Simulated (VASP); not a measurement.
OSZICAR of a VASP run on Al31O47:

OSZICAR:
```
...
RMM:   4    -0.590269367041E+03   -0.43555E-04   -0.34038E-04   912   0.456E-02    0.106E-01
RMM:   5    -0.590269422765E+03   -0.55724E-04   -0.30902E-04   912   0.367E-02    0.275E-01
RMM:   6    -0.590269162905E+03    0.25986E-03   -0.19076E-04   886   0.394E-02    0.313E-02
RMM:   7    -0.590269287280E+03   -0.12438E-03   -0.46618E-05   720   0.207E-02    0.314E-02
RMM:   8    -0.590269292812E+03   -0.55316E-05   -0.10133E-05   540   0.743E-03
   7 F= -.59026929E+03 E0= -.59025538E+03  d E =-.154953E+00  mag=     3.0000
       N       E                     dE             d eps       ncg     rms          rms(c)
DAV:   1    -0.590286607539E+03   -0.17320E-01   -0.23738E+01   928   0.121E+01    0.117E+00
RMM:   2    -0.590329637012E+03   -0.43029E-01   -0.52436E-01   912   0.169E+00    0.191E+00
RMM:   3    -0.590328935474E+03    0.70154E-03   -0.47431E-02   912   0.536E-01    0.785E-01
RMM:   4    -0.590329306121E+03   -0.37065E-03   -0.99171E-03   912   0.235E-01    0.355E-01
RMM:   5    -0.590327873200E+03    0.14329E-02   -0.39319E-03   912   0.134E-01    0.359E-01
RMM:   6    -0.590328591898E+03   -0.71870E-03   -0.43729E-03   915   0.129E-01    0.864E-01
RMM:   7    -0.590326674364E+03    0.19175E-02   -0.23912E-03   916   0.123E-01    0.464E-01
RMM:   8    -0.590327030125E+03   -0.35576E-03   -0.12118E-03   913   0.956E-02    0.181E-01
RMM:   9    -0.590327144554E+03   -0.11443E-03   -0.17281E-04   883   0.364E-02    0.823E-02
RMM:  10    -0.590327162149E+03   -0.17595E-04   -0.75754E-05   795   0.204E-02    0.400E-02
RMM:  11    -0.590327168186E+03   -0.60370E-05   -0.22427E-05   576   0.111E-02
   8 F= -.59032717E+03 E0= -.59031328E+03  d E =-.578754E-01  mag=     3.0000
       N       E                     dE             d eps       ncg     rms          rms(c)
DAV:   1    -0.590327238094E+03   -0.75945E-04   -0.71755E-01  1048   0.210E+00    0.205E-01
RMM:   2    -0.590328550193E+03   -0.13121E-02   -0.15990E-02   912   0.294E-01    0.360E-01
RMM:   3    -0.590328495407E+03    0.54786E-04   -0.14565E-03   912   0.934E-02    0.132E-01
RMM:   4    -0.590328545596E+03   -0.50189E-04   -0.31465E-04   912   0.423E-02    0.662E-02
RMM:   5    -0.590328503892E+03    0.41704E-04   -0.10736E-04   872   0.225E-02    0.513E-02
RMM:   6    -0.590328505066E+03   -0.11737E-05   -0.11947E-04   860   0.213E-02    0.110E-01
RMM:   7    -0.590328482045E+03    0.23021E-04   -0.56650E-05   783   0.178E-02    0.970E-02
RMM:   8    -0.590328472728E+03    0.93173E-05   -0.37568E-05   660   0.182E-02
   9 F= -.59032847E+03 E0= -.59031458E+03  d E =-.591799E-01  mag=     3.0000
       N       E                     dE             d eps       ncg     rms          rms(c)
DAV:   1    -0.590332672278E+03   -0.41902E-02   -0.76541E+00   928   0.688E+00    0.608E-01
RMM:   2    -0.590346059885E+03   -0.13388E-01   -0.16879E-01   912   0.962E-01    0.680E-01
RMM:   3    -0.590346705453E+03   -0.64557E-03   -0.13733E-02   912   0.288E-01    0.396E-01
RMM:   4    -0.590346350795E+03    0.35466E-03   -0.31334E-03   912   0.120E-01    0.252E-01
RMM:   5    -0.590345889619E+03    0.46118E-03   -0.10436E-03   912   0.701E-02    0.122E-01
RMM:   6    -0.590345786932E+03    0.10269E-03   -0.11955E-03   913   0.661E-02    0.250E-01
RMM:   7    -0.590345633129E+03    0.15380E-03   -0.58184E-04   914   0.485E-02    0.206E-01
RMM:   8    -0.590345599180E+03    0.33948E-04   -0.17526E-04   872   0.353E-02    0.125E-01
RMM:   9    -0.590345599475E+03   -0.29469E-06   -0.78494E-05   801   0.250E-02
  10 F= -.59034560E+03 E0= -.59033175E+03  d E =-.171267E-01  mag=     3.0000
       N       E                     dE             d eps       ncg     rms          rms(c)
DAV:   1    -0.590345615116E+03   -0.15936E-04   -0.10401E-03   976   0.817E-02    0.221E-02
RMM:   2    -0.590345622362E+03   -0.72454E-05   -0.62011E-05   816   0.170E-02    0.463E-02
RMM:   3    -0.590345617480E+03    0.48812E-05   -0.10554E-05   538   0.747E-03    0.152E-02
RMM:   4    -0.590345618406E+03   -0.92565E-06   -0.35376E-06   529   0.385E-03
  11 F= -.59034562E+03 E0= -.59033179E+03  d E =-.171457E-01  mag=     3.0000
       N       E                     dE             d eps       ncg     rms          rms(c)
DAV:   1    -0.590347580111E+03   -0.19626E-02   -0.33572E+00   928   0.455E+00    0.408E-01
RMM:   2    -0.590354154378E+03   -0.65743E-02   -0.73523E-02   912   0.634E-01    0.832E-01
RMM:   3    -0.590353453435E+03    0.70094E-03   -0.68114E-03   912   0.201E-01    0.248E-01
RMM:   4    -0.590353730062E+03   -0.27663E-03   -0.15070E-03   912   0.909E-02    0.141E-01
RMM:   5    -0.590353523416E+03    0.20665E-03   -0.46094E-04   912   0.480E-02    0.106E-01
RMM:   6    -0.590353635617E+03   -0.11220E-03   -0.70356E-04   914   0.503E-02    0.325E-01
RMM:   7    -0.590353256245E+03    0.37937E-03   -0.32594E-04   907   0.481E-02    0.152E-01
RMM:   8    -0.590353406636E+03   -0.15039E-03   -0.16758E-04   839   0.365E-02    0.591E-02
RMM:   9    -0.590353416445E+03   -0.98087E-05   -0.22908E-05   577   0.136E-02
  12 F= -.59035342E+03 E0= -.59033961E+03  d E =-.779804E-02  mag=     3.0000
       N       E                     dE             d eps       ncg     rms          rms(c)
DAV:   1    -0.590353381164E+03    0.25472E-04   -0.16672E-01  1000   0.102E+00    0.944E-02
RMM:   2    -0.590353735019E+03   -0.35385E-03   -0.37575E-03   912   0.143E-01    0.221E-01
RMM:   3    -0.590353663322E+03    0.71696E-04   -0.36089E-04   912   0.467E-02    0.542E-02
RMM:   4    -0.590353693892E+03   -0.30570E-04   -0.82791E-05   833   0.214E-02    0.363E-02
RMM:   5    -0.590353685423E+03    0.84697E-05   -0.24973E-05   563   0.116E-02
  13 F= -.59035369E+03 E0= -.59033985E+03  d E =-.806702E-02  mag=     3.0000
       N       E                     dE             d eps       ncg     rms          rms(c)
DAV:   1    -0.590353875684E+03   -0.18179E-03   -0.18504E+00   912   0.339E+00    0.247E-01
RMM:   2    -0.590357278477E+03   -0.34028E-02   -0.38974E-02   912   0.464E-01    0.189E-01
RMM:   3    -0.590357395764E+03   -0.11729E-03   -0.28558E-03   912   0.133E-01    0.917E-02
RMM:   4    -0.590357323107E+03    0.72658E-04   -0.60237E-04   912   0.525E-02    0.120E-01
RMM:   5    -0.590357263011E+03    0.60096E-04   -0.15127E-04   909   0.279E-02    0.734E-02
RMM:   6    -0.590357280981E+03   -0.17971E-04   -0.18219E-04   906   0.271E-02    0.125E-01
RMM:   7    -0.590357211584E+03    0.69397E-04   -0.11072E-04   865   0.220E-02    0.510E-02
RMM:   8    -0.590357231462E+03   -0.19878E-04   -0.27499E-05   594   0.154E-02    0.125E-02
RMM:   9    -0.590357234920E+03   -0.34580E-05   -0.96835E-06   540   0.589E-03
  14 F= -.59035723E+03 E0= -.59034338E+03  d E =-.354950E-02  mag=     3.0000
       N       E                     dE             d eps       ncg     rms          rms(c)
DAV:   1    -0.590357190182E+03    0.41281E-04   -0.85136E-02   992   0.727E-01    0.583E-02
RMM:   2    -0.590357350822E+03   -0.16064E-03   -0.18480E-03   912   0.101E-01    0.598E-02
RMM:   3    -0.590357358542E+03   -0.77193E-05   -0.14689E-04   912   0.298E-02    0.369E-02
RMM:   4    -0.590357355906E+03    0.26361E-05   -0.30215E-05   624   0.119E-02
  15 F= -.59035736E+03 E0= -.59034351E+03  d E =-.367048E-02  mag=     3.0000
       N       E                     dE             d eps       ncg     rms          rms(c)
DAV:   1    -0.590356807480E+03    0.55106E-03   -0.14462E+00   912   0.300E+00    0.212E-01
RMM:   2    -0.590359419369E+03   -0.26119E-02   -0.29693E-02   912   0.405E-01    0.266E-01
RMM:   3    -0.590359480160E+03   -0.60791E-04   -0.23925E-03   912   0.120E-01    0.180E-01
RMM:   4    -0.590359397354E+03    0.82805E-04   -0.45683E-04   912   0.492E-02    0.766E-02
RMM:   5    -0.590359332183E+03    0.65171E-04   -0.19249E-04   911   0.292E-02    0.801E-02
RMM:   6    -0.590359301140E+03    0.31043E-04   -0.13880E-04   900   0.254E-02    0.832E-02
RMM:   7    -0.590359314975E+03   -0.13835E-04   -0.85484E-05   839   0.207E-02    0.125E-01
RMM:   8    -0.590359272885E+03    0.42090E-04   -0.40377E-05   674   0.193E-02    0.283E-02
RMM:   9    -0.590359297874E+03   -0.24990E-04   -0.11726E-05   543   0.976E-03    0.224E-02
RMM:  10    -0.590359296711E+03    0.11636E-05   -0.29634E-06   530   0.431E-03
  16 F= -.59035930E+03 E0= -.59034546E+03  d E =-.194080E-02  mag=     3.0000
       N       E                     dE             d eps       ncg     rms          rms(c)
DAV:   1    -0.590359285156E+03    0.12718E-04   -0.17199E-02  1056   0.327E-01    0.247E-02
RMM:   2    -0.590359318260E+03   -0.33104E-04   -0.36451E-04   912   0.448E-02    0.403E-02
RMM:   3    -0.590359317601E+03    0.65906E-06   -0.30843E-05   611   0.135E-02    0.174E-02
RMM:   4    -0.590359317514E+03    0.87224E-07   -0.62819E-06   536   0.580E-03
  17 F= -.59035932E+03 E0= -.59034548E+03  d E =-.196161E-02  mag=     3.0000
       N       E                     dE             d eps       ncg     rms          rms(c)
DAV:   1    -0.590359111177E+03    0.20642E-03   -0.57968E-01   936   0.190E+00    0.136E-01
RMM:   2    -0.590360128299E+03   -0.10171E-02   -0.11974E-02   912   0.257E-01    0.127E-01
RMM:   3    -0.590360154324E+03   -0.26025E-04   -0.91169E-04   912   0.750E-02    0.647E-02
RMM:   4    -0.590360133504E+03    0.20820E-04   -0.18732E-04   912   0.291E-02    0.837E-02
RMM:   5    -0.590360102435E+03    0.31070E-04   -0.55620E-05   769   0.167E-02    0.336E-02
RMM:   6    -0.590360117548E+03   -0.15114E-04   -0.94483E-05   849   0.182E-02    0.936E-02
RMM:   7    -0.590360078940E+03    0.38609E-04   -0.43428E-05   707   0.150E-02    0.346E-02
RMM:   8    -0.590360089183E+03   -0.10243E-04   -0.11866E-05   545   0.101E-02    0.179E-02
RMM:   9    -0.590360089954E+03   -0.77136E-06   -0.25526E-06   528   0.422E-03
  18 F= -.59036009E+03 E0= -.59034623E+03  d E =-.772441E-03  mag=     3.0000
```

Problem. Which electronic solver shows in the log?

Solution. There are two: each ionic step opens with blocked Davidson (DAV) and goes on with RMM-DIIS (RMM). The INCAR had ALGO = Fast.

Problem. How was spin treated?

Solution. Collinear spin (ISPIN = 2): the summary line carries one mag value, 3.00 μB in the cell.

Problem. Can the final energy be trusted as converged?

Solution. The calculation finished and met its thresholds. It stopped with EDIFF = 1E-5, NELM = 100, NSW = 60 and EDIFFG = -0.03 after 18 ionic steps (PBE GGA, plane waves, VASP's PBE PAW potentials (set 64)).  The cell is charged, with a uniform compensating background. The supercell is sampled at Γ alone, which is coarse: total energies, pressure and levels can be off, energies of defects by several tenths of an eV.

The cell is a supercell with a defect, built from Al2O3 (corundum): vac_Al-vac_O, charge +2. The total moment is imposed (NUPDOWN), so this need not be the lowest spin state.
